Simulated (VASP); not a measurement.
Calculation: LDA (Ceperley-Alder, Perdew-Zunger), VASP's LDA PAW potentials (set 64) (plane waves; VASP 6.6.1).

Input for VASP

INCAR:
```
ALGO=Normal
EDIFF=1E-6
ENCUT=300
ISIF=2
ISMEAR=0
LASPH=.TRUE.
LCHARG=.FALSE.
LMAXMIX=4
LREAL=.FALSE.
LWAVE=.FALSE.
NELM=100
PREC=Accurate
SIGMA=0.1
SYSTEM=ScAl3
```

File POSCAR:
```
ScAl3
1
    4.0878100000     0.0000000000     0.0000000000
    0.0000000000     4.0878100000     0.0000000000
    0.0000000000     0.0000000000     4.0878100000
Sc Al
1 3
Direct
  0.0000000000   0.0000000000   0.0000000000
  0.5000000000   0.0000000000   0.5000000000
  0.0000000000   0.5000000000   0.5000000000
  0.5000000000   0.5000000000   0.0000000000
```

**KPOINTS**
```
Regular mesh
0
G
 11 11 11
```

POTCAR, in this order: Sc_sv Al (LDA.64 set). Program: vasp_std.

What VASP printed:

**OUTCAR**
```
 ion  position               nearest neighbor table
   1  0.000  0.000  0.000-   2 2.89   3 2.89   4 2.89   2 2.89   3 2.89   3 2.89   4 2.89   3 2.89
                             2 2.89   4 2.89   2 2.89   4 2.89
   2  0.500  0.000  0.500-   1 2.89   3 2.89   4 2.89   1 2.89   4 2.89   3 2.89   4 2.89   4 2.89
                             1 2.89   3 2.89   1 2.89   3 2.89
   3  0.000  0.500  0.500-   1 2.89   2 2.89   4 2.89   1 2.89   4 2.89   1 2.89   2 2.89   1 2.89
                             2 2.89   4 2.89   4 2.89   2 2.89
   4  0.500  0.500  0.000-   1 2.89   2 2.89   3 2.89   2 2.89   3 2.89   1 2.89   2 2.89   2 2.89
                             1 2.89   3 2.89   3 2.89   1 2.89
  LATTYP: Found a simple cubic cell.
 ALAT       =     4.0878100000
 Subroutine PRICEL returns:
 Original cell was already a primitive cell.
 Subroutine GETGRP returns: Found 48 space group operations
The static configuration has the point symmetry O_h .
The dynamic configuration has the point symmetry O_h .
 Subroutine INISYM returns: Found 48 space group operations
 Subroutine IBZKPT returns following result:
 Found     56 irreducible k-points:

 Following reciprocal coordinates:
            Coordinates               Weight
  0.000000  0.000000  0.000000      1.000000
  0.090909  0.000000  0.000000      6.000000
  0.181818  0.000000  0.000000      6.000000
  0.272727  0.000000  0.000000      6.000000
  0.363636  0.000000  0.000000      6.000000
  0.454545  0.000000  0.000000      6.000000
  0.090909  0.090909  0.000000     12.000000
  0.181818  0.090909  0.000000     24.000000
  0.272727  0.090909  0.000000     24.000000
  0.363636  0.090909  0.000000     24.000000
  0.454545  0.090909  0.000000     24.000000
  0.181818  0.181818  0.000000     12.000000
  0.272727  0.181818  0.000000     24.000000
  0.363636  0.181818  0.000000     24.000000
  0.454545  0.181818  0.000000     24.000000
  0.272727  0.272727  0.000000     12.000000
  0.363636  0.272727  0.000000     24.000000
  0.454545  0.272727  0.000000     24.000000
  0.363636  0.363636  0.000000     12.000000
  0.454545  0.363636  0.000000     24.000000
  0.454545  0.454545  0.000000     12.000000
  0.090909  0.090909  0.090909      8.000000
  0.181818  0.090909  0.090909     24.000000
  0.272727  0.090909  0.090909     24.000000
  0.363636  0.090909  0.090909     24.000000
  0.454545  0.090909  0.090909     24.000000
  0.181818  0.181818  0.090909     24.000000
  0.272727  0.181818  0.090909     48.000000
  0.363636  0.181818  0.090909     48.000000
  0.454545  0.181818  0.090909     48.000000
  0.272727  0.272727  0.090909     24.000000
  0.363636  0.272727  0.090909     48.000000
  0.454545  0.272727  0.090909     48.000000
  0.363636  0.363636  0.090909     24.000000
  0.454545  0.363636  0.090909     48.000000
  0.454545  0.454545  0.090909     24.000000
  0.181818  0.181818  0.181818      8.000000
  0.272727  0.181818  0.181818     24.000000
  0.363636  0.181818  0.181818     24.000000
  0.454545  0.181818  0.181818     24.000000
   k-points           NKPTS =     56   k-points in BZ     NKDIM =     56   number of bands    NBANDS=     14
   number of dos      NEDOS =    301   number of ions     NIONS =      4
   total plane-waves  NPLWV =  13824
   dimension x,y,z NGX =    24 NGY =   24 NGZ =   24
   dimension x,y,z NGXF=    48 NGYF=   48 NGZF=   48
   ions per type =               1   3
   PREC   = accura    normal or accurate (medium, high low for compatibility)
   ISTART =      0    job   : 0-new  1-cont  2-samecut
   ICHARG =      2    charge: 1-file 2-atom 10-const
   ISPIN  =      1    spin polarized calculation?
   LNONCOLLINEAR =      F non collinear calculations
   LSORBIT =      F    spin-orbit coupling
   INIWAV =      1    electr: 0-lowe 1-rand  2-diag
...
```

### OSZICAR
```
       N       E                     dE             d eps       ncg     rms          rms(c)
DAV:   1     0.758556496979E+02    0.75856E+02   -0.62872E+03  1664   0.846E+02
DAV:   2    -0.172331647669E+02   -0.93089E+02   -0.91586E+02  1756   0.320E+02
DAV:   3    -0.222015693774E+02   -0.49684E+01   -0.47399E+01  2464   0.539E+01
DAV:   4    -0.222769175129E+02   -0.75348E-01   -0.75110E-01  2142   0.687E+00
DAV:   5    -0.222788880225E+02   -0.19705E-02   -0.19703E-02  2332   0.113E+00    0.893E+00
DAV:   6    -0.213465151257E+02    0.93237E+00   -0.49157E+00  2638   0.267E+01    0.314E+00
DAV:   7    -0.212870636779E+02    0.59451E-01   -0.11617E-01  2320   0.335E+00    0.190E+00
DAV:   8    -0.212577888418E+02    0.29275E-01   -0.47266E-02  2550   0.190E+00    0.254E-01
DAV:   9    -0.212575882457E+02    0.20060E-03   -0.48285E-03  2212   0.914E-01    0.169E-01
DAV:  10    -0.212573867126E+02    0.20153E-03   -0.53954E-04  2610   0.291E-01    0.620E-02
DAV:  11    -0.212573763146E+02    0.10398E-04   -0.24427E-05  2036   0.438E-02    0.286E-02
DAV:  12    -0.212573703286E+02    0.59859E-05   -0.40574E-05  2634   0.810E-02    0.296E-03
DAV:  13    -0.212573702671E+02    0.61543E-07   -0.71931E-07  1240   0.113E-02
   1 F= -.21257370E+02 E0= -.21254804E+02  d E =-.513279E-02
```

OUTCAR:
```
------------------------ aborting loop because EDIFF is reached ----------------------------------------
  FORCE on cell =-STRESS in cart. coord.  units (eV):
  Direction    XX          YY          ZZ          XY          YZ          ZX
  --------------------------------------------------------------------------------------
  Total       -1.6081202     -1.6081202     -1.6081202      0.0000000      0.0000000     -0.0000000
  in kB      -37.7187242    -37.7187242    -37.7187242      0.0000000      0.0000000     -0.0000000
  external PRESSURE =     -37.7187242 kB  Pullay stress =       0.0000000 kB
  volume of cell :       68.31
      direct lattice vectors                 reciprocal lattice vectors
     4.087810000  0.000000000  0.000000000     0.244629765  0.000000000  0.000000000
     0.000000000  4.087810000  0.000000000     0.000000000  0.244629765  0.000000000
     0.000000000  0.000000000  4.087810000     0.000000000  0.000000000  0.244629765
 POSITION                                       TOTAL-FORCE (eV/Angst)
 -----------------------------------------------------------------------------------
      0.00000      0.00000      0.00000         0.000000      0.000000      0.000000
      2.04391      0.00000      2.04391         0.000000      0.000000      0.000000
      0.00000      2.04391      2.04391         0.000000      0.000000      0.000000
      2.04391      2.04391      0.00000         0.000000      0.000000      0.000000
 -----------------------------------------------------------------------------------
    total drift:                               -0.000000      0.000000      0.000000
  FREE ENERGIE OF THE ION-ELECTRON SYSTEM (eV)
  ---------------------------------------------------
  free  energy   TOTEN  =       -21.2573702671 eV

  energy  without entropy=      -21.2522374741  energy(sigma->0) =      -21.25480387
```
(Selected blocks of OUTCAR.)

**OUTCAR**
```
 val. band max:        7.0252473116   @ k =   0.2727   0.1818   0.0909

 cond. band min:       7.1190709485   @ k =   0.2727   0.2727   0.0000


 Fermi energy:         7.0426867417

 k-point     1 :       0.0000    0.0000    0.0000
  band No.  band energies     occupation
      1     -41.3063      2.00000
      2     -20.3690      2.00000
      3     -20.3690      2.00000
      4     -20.3690      2.00000
      5      -2.9290      2.00000
      6       4.4218      2.00000
      7       4.4218      2.00000
      8       5.2849      2.00000
      9       5.2849      2.00000
     10       5.2849      2.00000
     11       8.3302      0.00000
     12       8.3302      0.00000
     13       8.3302      0.00000
     14       8.3591      0.00000

 k-point     2 :       0.0909    0.0000    0.0000
  band No.  band energies     occupation
      1     -41.3062      2.00000
      2     -20.3716      2.00000
      3     -20.3687      2.00000
      4     -20.3687      2.00000
      5      -2.8527      2.00000
      6       3.7699      2.00000
      7       4.4821      2.00000
      8       5.2926      2.00000
      9       5.2926      2.00000
     10       5.7285      2.00000
     11       8.2887      0.00000
     12       8.2887      0.00000
     13       8.3539      0.00000
     14       8.6819      0.00000

 k-point     3 :       0.1818    0.0000    0.0000
  band No.  band energies     occupation
      1     -41.3059      2.00000
      2     -20.3791      2.00000
      3     -20.3682      2.00000
      4     -20.3682      2.00000
      5      -2.6259      2.00000
      6       2.7411      2.00000
      7       4.6587      2.00000
      8       5.3112      2.00000
      9       5.3112      2.00000
     10       6.2971      2.00000
     11       8.1974      0.00000
     12       8.1974      0.00000
     13       8.4180      0.00000
     14       9.3867      0.00000

 k-point     4 :       0.2727    0.0000    0.0000
  band No.  band energies     occupation
...
```

ScAl3 is a metal here: the "val. band max" and "cond. band min" are only the levels on this k-mesh just below and above the Fermi energy, and no band gap lies between them.

At this cut-off the stress carries a Pulay error, which pulls relaxed volumes low.

The structure comes from a computed database's ScAl3 entry (Pm-3m); how it stands against other phases isn't given here. The cell was not relaxed at this level. The run is one of a series of settings (GGA removed, POTCAR Sc_sv Al (LDA.64 set) against the base run), some of them coarse on purpose.
